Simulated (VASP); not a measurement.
Calculation: PBE GGA, VASP's PBE PAW potentials (set 64) (plane waves; VASP).

Input for VASP

**POSCAR**
```
SiMo3
1
    4.7181110000     0.0000000000     0.0000000000
    0.0000000000     4.7181110000     0.0000000000
    0.0000000000     0.0000000000     4.7181110000
Si Mo
2 6
Direct
  0.5000000000   0.5000000000   0.5000000000
  0.0000000000   0.0000000000   0.0000000000
  0.0000000000   0.5000000000   0.2500000000
  0.0000000000   0.5000000000   0.7500000000
  0.2500000000   0.0000000000   0.5000000000
  0.7500000000   0.0000000000   0.5000000000
  0.5000000000   0.2500000000   0.0000000000
  0.5000000000   0.7500000000   0.0000000000
```

File KPOINTS:
```
Automatic mesh
0
Gamma
  5 5 5
```

INCAR:
```
! general
SYSTEM  = SiMo3
PREC    = Accurate
ENCUT   = 300
LREAL   = .FALSE.   ! projection in real space or not
LASPH   = .TRUE.   ! aspherical one-centre terms

! electronic loop
EDIFF   = 1E-6   ! SCF stop (eV)
NELM    = 100   ! most electronic steps
ALGO    = Normal   ! blocked Davidson
LMAXMIX = 4   ! l cut-off of mixed one-centre charges

! smearing
ISMEAR  = -1   ! Fermi-Dirac
SIGMA   = 0.1

! functional
GGA     = PE

! ions
ISIF    = 2   ! forces and stress, cell fixed

! output
LWAVE   = .FALSE.
LCHARG  = .FALSE.
```

POTCAR, in this order: Si Mo_sv (PBE.64 set). Program: vasp_std.

The run wrote:

**OSZICAR**
```
       N       E                     dE             d eps       ncg     rms          rms(c)
DAV:   1     0.835522278878E+03    0.83552E+03   -0.42635E+04  1164   0.116E+03
DAV:   2    -0.440787481803E+02   -0.87960E+03   -0.85678E+03  1210   0.444E+02
DAV:   3    -0.805864133455E+02   -0.36508E+02   -0.35403E+02  1376   0.808E+01
DAV:   4    -0.812971342449E+02   -0.71072E+00   -0.70616E+00  1320   0.967E+00
DAV:   5    -0.813102377373E+02   -0.13103E-01   -0.13086E-01  1302   0.123E+00    0.542E+01
DAV:   6    -0.780366725705E+02    0.32736E+01   -0.11119E+01  1222   0.158E+01    0.185E+01
DAV:   7    -0.777393145671E+02    0.29736E+00   -0.93693E-01  1346   0.449E+00    0.436E+00
DAV:   8    -0.776974429362E+02    0.41872E-01   -0.10044E-01  1268   0.113E+00    0.472E-01
DAV:   9    -0.776967133477E+02    0.72959E-03   -0.52478E-03  1312   0.263E-01    0.249E-01
DAV:  10    -0.776967153085E+02   -0.19608E-05   -0.42952E-04  1354   0.131E-01    0.964E-02
DAV:  11    -0.776967210559E+02   -0.57474E-05   -0.11694E-05  1160   0.173E-02    0.216E-02
DAV:  12    -0.776967167815E+02    0.42744E-05   -0.70819E-06  1283   0.160E-02    0.251E-03
DAV:  13    -0.776967167497E+02    0.31789E-07   -0.13188E-07   785   0.182E-03
   1 F= -.77696717E+02 E0= -.77655573E+02  d E =-.822872E-01
```

OUTCAR:
```
------------------------ aborting loop because EDIFF is reached ----------------------------------------
  FORCE on cell =-STRESS in cart. coord.  units (eV):
  Direction    XX          YY          ZZ          XY          YZ          ZX
  --------------------------------------------------------------------------------------
  Total       24.4656910     24.4656910     24.4656910      0.0000000      0.0000000      0.0000000
  in kB      373.2188809    373.2188809    373.2188809      0.0000000      0.0000000      0.0000000
  external PRESSURE =     373.2188809 kB  Pullay stress =       0.0000000 kB
  volume of cell :      105.03
      direct lattice vectors                 reciprocal lattice vectors
     4.718111000  0.000000000  0.000000000     0.211949231  0.000000000  0.000000000
     0.000000000  4.718111000  0.000000000     0.000000000  0.211949231  0.000000000
     0.000000000  0.000000000  4.718111000     0.000000000  0.000000000  0.211949231
 POSITION                                       TOTAL-FORCE (eV/Angst)
 -----------------------------------------------------------------------------------
      2.35906      2.35906      2.35906        -0.000000      0.000000     -0.000000
      0.00000      0.00000      0.00000        -0.000000      0.000000     -0.000000
      0.00000      2.35906      1.17953        -0.000000     -0.000000      0.000000
      0.00000      2.35906      3.53858         0.000000      0.000000     -0.000000
      1.17953      0.00000      2.35906        -0.000000      0.000000     -0.000000
      3.53858      0.00000      2.35906         0.000000     -0.000000      0.000000
      2.35906      1.17953      0.00000         0.000000      0.000000      0.000000
      2.35906      3.53858      0.00000         0.000000     -0.000000     -0.000000
 -----------------------------------------------------------------------------------
    total drift:                                0.000000      0.000000     -0.000000
  FREE ENERGIE OF THE ION-ELECTRON SYSTEM (eV)
  ---------------------------------------------------
  free  energy   TOTEN  =       -77.6967167497 eV

  energy  without entropy=      -77.6144295438  energy(sigma->0) =      -77.65557315
```
(Selected blocks of OUTCAR.)

File OUTCAR:
```
 val. band max:       14.3678041769   @ k =   0.2000   0.2000   0.2000

 cond. band min:      14.6446925805   @ k =   0.2000   0.2000   0.0000


 Fermi energy:        14.5394804949

 k-point     1 :       0.0000    0.0000    0.0000
  band No.  band energies     occupation
      1     -46.7720      2.00000
      2     -46.5906      2.00000
      3     -46.5906      2.00000
      4     -46.1173      2.00000
      5     -46.1173      2.00000
      6     -46.1173      2.00000
      7     -22.4206      2.00000
      8     -22.4206      2.00000
      9     -22.1392      2.00000
     10     -21.1262      2.00000
     11     -21.1262      2.00000
     12     -21.1262      2.00000
     13     -20.4276      2.00000
     14     -20.4276      2.00000
     15     -20.4276      2.00000
     16     -20.3735      2.00000
     17     -20.3735      2.00000
     18     -20.3735      2.00000
     19     -20.1997      2.00000
     20     -20.1997      2.00000
     21     -20.1997      2.00000
     22     -19.2373      2.00000
     23     -19.2373      2.00000
     24     -19.2373      2.00000
     25       3.4167      2.00000
     26       5.0458      2.00000
     27       8.4374      2.00000
     28       8.4374      2.00000
     29       8.4374      2.00000
     30       8.9862      2.00000
     31       8.9862      2.00000
     32       8.9862      2.00000
     33       9.4429      2.00000
     34       9.4429      2.00000
     35       9.8777      2.00000
     36      11.0417      2.00000
     37      11.4093      2.00000
     38      11.4093      2.00000
     39      11.4093      2.00000
     40      12.0429      2.00000
     41      12.0429      2.00000
     42      12.0429      2.00000
     43      12.7491      2.00000
     44      12.7491      2.00000
     45      15.9660      0.00000
     46      15.9660      0.00000
     47      15.9660      0.00000
     48      17.2043      0.00000
     49      17.2942      0.00000
     50      17.2943      0.00000
     51      17.5475      0.00000
...
```

At this cut-off the stress carries a Pulay error, which pulls relaxed volumes low.

The structure comes from a computed database's SiMo3 entry; how it stands against other phases isn't given here. The lattice was scaled by 0.98 for this run, which makes the volume 5.9 % smaller than that of a starting cell that was itself already compressed. The cell was held fixed, so the pressure is that of a crystal compressed by more than this last step alone. The compound is a metal here: the band maximum and minimum printed above are levels on either side of the Fermi energy on this k-mesh, not the edges of a gap.
